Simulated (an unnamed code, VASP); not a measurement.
# Cross-check of LiMgF3 between VASP and the unnamed code

One calculation is typed for both programs; each brings its own data sets. How far apart do they land? The cell is generated by rule, not measured, and may not be a known phase. The two relaxations start from unlike cells of this crystal (the structure described is the unnamed code's start), so only their ends are compared.

Main program and level: unnamed code; plane waves, with VASP 6.6.1 beside it; PBEsol.

The structure was built from a prototype and need not be the compound's stable phase.

### Step 1. The starting structure

It takes space group R3m (No. 160, trigonal). The conventional cell has a = 5.477 Å, b = 5.477 Å, c = 6.708 Å, α = 90.00°, β = 90.00°, γ = 120.00°. Nearest to Li lie 3 F at 2.18 Å. Mg has 6 F at 1.92 to 1.95 Å nearest. Nearest to F lie 2 Mg at 1.92 to 1.95 Å and 1 Li at 2.18 Å. Farther neighbours and most contacts between anions are not listed.

Structure file:

```cif
data_structure
_symmetry_space_group_name_H-M 'P 1'
_symmetry_Int_Tables_number 1
_cell_length_a 3.8727
_cell_length_b 3.8727
_cell_length_c 3.8727
_cell_angle_alpha 90.000
_cell_angle_beta 90.000
_cell_angle_gamma 90.000
_cell_volume 58.08
loop_
_atom_site_label
_atom_site_type_symbol
_atom_site_fract_x
_atom_site_fract_y
_atom_site_fract_z
_atom_site_occupancy
Li1 Li 0.08945 0.91055 0.91055 1
Mg2 Mg 0.50272 0.49728 0.49728 1
F3 F 0.48244 0.51756 0.00104 1
F4 F 0.48244 0.00104 0.51756 1
F5 F 0.99896 0.51756 0.51756 1
```

### Step 2. VASP: relaxation of cell and atoms, PBEsol

The relaxed volume is the usual yardstick between codes: in a stiff, nearly cubic crystal its relative difference is about their pressure difference at one cell divided by the bulk modulus.

Lines of VASP's logs that name or quote its potential files are left out.

The input, INCAR:

```
SYSTEM = LiMgF3
PREC = Accurate
ENCUT = 750
EDIFF = 1E-07
NELM = 120
ISMEAR = 0
SIGMA = 0.01
LREAL = .FALSE.
ALGO = Normal
GGA = PS
NBANDS = 19
LORBIT = 11
LWAVE = .FALSE.
LCHARG = .FALSE.
ISIF = 3
IBRION = 2
NSW = 80
EDIFFG = -0.005
LASPH = .TRUE.
GGA_COMPAT = .FALSE.
NELMIN = 4
EFERMI = MIDGAP
KPAR = 2
```

The input, POSCAR:

```
LiMgF3
1.0
    3.9234369253     -0.0602886597     -0.0602886597
   -0.0602886597      3.9234369253      0.0602886597
   -0.0602886597      0.0602886597      3.9234369253
Li Mg F
1 1 3
Direct
    0.1339325238      0.8660674762      0.8660674762
    0.5006245354      0.4993754646      0.4993754646
    0.4645608476      0.5354391524      0.0076656126
    0.4645608476      0.0076656126      0.5354391524
    0.9923343874      0.5354391524      0.5354391524
```

The input, KPOINTS:

```
Automatic mesh
0
Gamma
8 8 8
0 0 0
```

PAW data sets: Li_sv, Mg and F (PBE family, release 64).

Launch:

```bash
> mpirun -np 2 vasp_std
```

Numbers of over 12 decimals in the logs are rounded to 6 here.

What it wrote:

```text
[banner, memory and clock lines left out]
running    2 mpi-ranks, on    1 nodes
 distrk:  each k-point on    1 cores,    2 groups
 distr:  one band on    1 cores,    1 groups

 POSCAR found type information on POSCAR LiMgF
 POSCAR found :  3 types and       5 ions
|                                                                             |
|               ----> ADVICE to this user running VASP <----                  |
|                                                                             |
|     You enforced a specific xc type in the INCAR file but a different       |
|     [... a line on the potential file left out ...]
|     I HOPE YOU KNOW WHAT YOU ARE DOING!                                     |
|                                                                             |

 LDA part: xc-table for (Slater+PW92), standard interpolation
 POSCAR, INCAR and KPOINTS ok, starting setup
 FFT: planning ... GRIDC
 FFT: planning ... GRID_SOFT
 FFT: planning ... GRID
 WAVECAR not read
 entering main loop
       N       E                     dE             d eps       ncg     rms          rms(c)
DAV:   1     0.205119852628E+03    0.20512E+03   -0.17226E+04  2470   0.176E+03
DAV:   2    -0.139361671005E+02   -0.21906E+03   -0.21250E+03  3003   0.362E+02
DAV:   3    -0.266150776688E+02   -0.12679E+02   -0.12630E+02  3487   0.827E+01
DAV:   4    -0.274891209014E+02   -0.87404E+00   -0.87223E+00  4079   0.125E+01
DAV:   5    -0.274972447836E+02   -0.81239E-02   -0.81234E-02  3031   0.152E+00    0.813E+00
DAV:   6    -0.255508706118E+02    0.19464E+01   -0.70235E+00  2833   0.192E+01    0.277E+00
DAV:   7    -0.255076456938E+02    0.43225E-01   -0.13438E-01  3041   0.261E+00    0.172E+00
DAV:   8    -0.255101384502E+02   -0.24928E-02   -0.86903E-02  2770   0.312E+00    0.309E-01
DAV:   9    -0.255138201509E+02   -0.36817E-02   -0.17933E-02  3034   0.988E-01    0.168E-01
DAV:  10    -0.255154015633E+02   -0.15814E-02   -0.23830E-03  2590   0.380E-01    0.720E-02
DAV:  11    -0.255154085667E+02   -0.70033E-05   -0.39270E-04  3347   0.160E-01    0.168E-02
DAV:  12    -0.255154303726E+02   -0.21806E-04   -0.30459E-05  2674   0.431E-02    0.642E-03
DAV:  13    -0.255154302712E+02    0.10139E-06   -0.48817E-06  3412   0.164E-02    0.184E-03
DAV:  14    -0.255154305697E+02   -0.29853E-06   -0.59125E-07  2731   0.640E-03    0.573E-04
DAV:  15    -0.255154305680E+02    0.17785E-08   -0.43979E-08  2773   0.175E-03
   1 F= -.25515431E+02 E0= -.25515431E+02  d E =-.255154E+02
[...]
2 F= -.25515460E+02 E0= -.25515460E+02  d E =-.292648E-04
[...]
3 F= -.25515465E+02 E0= -.25515465E+02  d E =-.342757E-04
[...]
4 F= -.25515465E+02 E0= -.25515465E+02  d E =-.344783E-04
[...]
5 F= -.25515478E+02 E0= -.25515478E+02  d E =-.126068E-04
[...]
6 F= -.25515491E+02 E0= -.25515491E+02  d E =-.264237E-04
 curvature:  -2.71 expect dE=-0.163E-04 dE for cont linesearch -0.973E-08
 trial: gam= 0.47795 g(F)=  0.552E-05 g(S)=  0.499E-06 ort =-0.247E-06 (trialstep = 0.174E+01)
 search vector abs. value=  0.968E-05
 bond charge predicted
       N       E                     dE             d eps       ncg     rms          rms(c)
DAV:   1    -0.255154855313E+02    0.59088E-05   -0.74729E-03  2476   0.772E-01    0.137E-02
DAV:   2    -0.255154962688E+02   -0.10737E-04   -0.12917E-04  2848   0.976E-02    0.634E-03
DAV:   3    -0.255154958288E+02    0.43993E-06   -0.26220E-06  3772   0.141E-02    0.352E-03
DAV:   4    -0.255154956330E+02    0.19583E-06   -0.73469E-07  2872   0.934E-03    0.593E-04
DAV:   5    -0.255154956561E+02   -0.23125E-07   -0.14086E-07  2349   0.301E-03
   7 F= -.25515496E+02 E0= -.25515496E+02  d E =-.418609E-05
 trial-energy change:   -0.000004  1 .order   -0.000004   -0.000010    0.000002
 step:   1.4646(harm=  1.4646)  dis= 0.00040  next Energy=   -25.515496 (dE=-0.432E-05)
 reached required accuracy - stopping structural energy minimisation
```

From OUTCAR (step 2):

```text
ion  position               nearest neighbor table
   1  0.134  0.866  0.866-   3 1.92   4 1.92   5 1.92   2 2.57
   2  0.501  0.499  0.499-   3 1.93   4 1.93   5 1.93   3 2.01   4 2.01   5 2.01   1 2.57
   3  0.465  0.535  0.008-   1 1.92   2 1.93   2 2.01
   4  0.465  0.008  0.535-   1 1.92   2 1.93   2 2.01
   5  0.992  0.535  0.535-   1 1.92   2 1.93   2 2.01

  LATTYP: Found a trigonal (rhomboedric) cell.
 ALAT       =     3.9243632288
 COS(alpha) =     0.0309540798

 Subroutine GETGRP returns: Found  6 space group operations
 (whereof  6 operations were pure point group operations)

The static configuration has the point symmetry C_3v.

 Found     65 irreducible k-points:

   k-points           NKPTS =     65   k-points in BZ     NKDIM =     65   number of bands    NBANDS=     19

   dimension x,y,z NGX =    36 NGY =   36 NGZ =   36
   dimension x,y,z NGXF=    72 NGYF=   72 NGZF=   72

   ENCUT  =  750.0 eV  55.12 Ry    7.42 a.u.   8.76  8.76  8.76*2*pi/ulx,y,z

   NELECT =      26.0000    total number of electrons

 k-points in reciprocal lattice and weights: Automatic mesh
   0.00000000  0.00000000  0.00000000       0.002
   0.12500000 -0.00000000  0.00000000       0.012
   0.25000000 -0.00000000  0.00000000       0.012
   0.37500000 -0.00000000  0.00000000       0.012
   0.50000000 -0.00000000  0.00000000       0.006
   0.12500000  0.12500000  0.00000000       0.012
   0.25000000  0.12500000  0.00000000       0.023
   0.37500000  0.12500000 -0.00000000       0.023
   0.50000000  0.12500000  0.00000000       0.023
[...]
0.50000000  0.50000000  0.37500000       0.012
   0.50000000  0.50000000  0.50000000       0.002

 average (electrostatic) potential at core
       1 -63.0547       2 -38.3648       3 -78.0698       4 -78.0698       5 -78.0698

 E-fermi :   0.9681

 k-point     1 :       0.0000    0.0000    0.0000
  band No.  band energies     occupation
    ...
      9      -3.1653      2.00000
     10      -2.8760      2.00000
     11      -2.6698      2.00000
     12      -2.6461      2.00000
     13      -2.6461      2.00000
     14       4.0703      0.00000
     15      10.2311      0.00000
     16      10.6642      0.00000
     17      10.6642      0.00000
     18      13.4273      0.00000
    ...

 k-point     2 :       0.1250   -0.0000    0.0000
  band No.  band energies     occupation
    ...
      9      -3.1934      2.00000
     10      -2.9583      2.00000
     11      -2.7327      2.00000
     12      -2.7188      2.00000
     13      -2.6548      2.00000
     14       4.2906      0.00000
     15       9.9990      0.00000
     16      10.6374      0.00000
     17      10.7880      0.00000
     18      13.2520      0.00000
    ...

 k-point     3 :       0.2500   -0.0000    0.0000
  band No.  band energies     occupation
    ...
      9      -3.2662      2.00000
     10      -3.2463      2.00000
     11      -2.8538      2.00000
     12      -2.8305      2.00000
     13      -2.6627      2.00000
     14       4.8834      0.00000
     15       9.0939      0.00000
     16      11.0683      0.00000
     17      11.0900      0.00000
     18      13.2862      0.00000
    ...

  Total        0.0035631      0.0035631      0.0035631      0.0018509     -0.0018509      0.0018509
  in kB        0.0944478      0.0944478      0.0944478      0.0490618     -0.0490618      0.0490618
  external PRESSURE =       0.0944478 kB  Pullay stress =       0.0000000 kB

  energy-cutoff  :      750.00
  volume of cell :       60.44
      direct lattice vectors                 reciprocal lattice vectors
     3.925479880 -0.063048427 -0.063048427     0.254875344  0.004028927  0.004028927
    -0.063048427  3.925479880  0.063048427     0.004028927  0.254875344 -0.004028927
    -0.063048427  0.063048427  3.925479880     0.004028927 -0.004028927  0.254875344

 POSITION                                       TOTAL-FORCE (eV/Angst)
 -----------------------------------------------------------------------------------
      0.41877      3.44366      3.44366         0.000095     -0.000095     -0.000095
      1.90172      1.96071      1.96071        -0.001894      0.001894      0.001894
      1.78896      2.07347      0.03545         0.000236     -0.000236     -0.001327
      1.78896      0.03545      2.07347         0.000236     -0.001327     -0.000236
      3.82699      2.07347      2.07347         0.001327     -0.000236     -0.000236
 -----------------------------------------------------------------------------------
    total drift:                                0.000090     -0.000090     -0.000087

  FREE ENERGIE OF THE ION-ELECTRON SYSTEM (eV)
  ---------------------------------------------------
  free  energy   TOTEN  =       -25.5154956561 eV

  energy  without entropy=      -25.5154956561  energy(sigma->0) =      -25.51549566

 reached required accuracy - stopping structural energy minimisation

 total charge
# of ion       s       p       d       tot
------------------------------------------
    1        2.010   0.043   0.000   2.053
    2        0.132   0.172   0.086   0.390
    3        1.723   4.411   0.000   6.134
    4        1.723   4.411   0.000   6.134
    5        1.723   4.411   0.000   6.134
--------------------------------------------------
tot          7.311  13.448   0.086  20.846

[... 3 further parts left out ...]
```

The run keeps the 6 symmetry operations of its start, so it cannot find a distortion of lower symmetry.

(Part 1 of 2 ends here.)

[Lines on the potential files, build, host, timing and source positions are cut from VASP's logs without a mark.]

[Logs are printed without paths, hosts, clocks, repeated set-up lines and the standing remarks that a program may print on its own settings, such as how far it seeks lower states.]

[Hosts, paths, dates, database ids (printed as entryN), source tags and the programs' standing remarks are cut or masked in the printed files.]

[VASP runs that did not converge can be left out without a line of their own.]
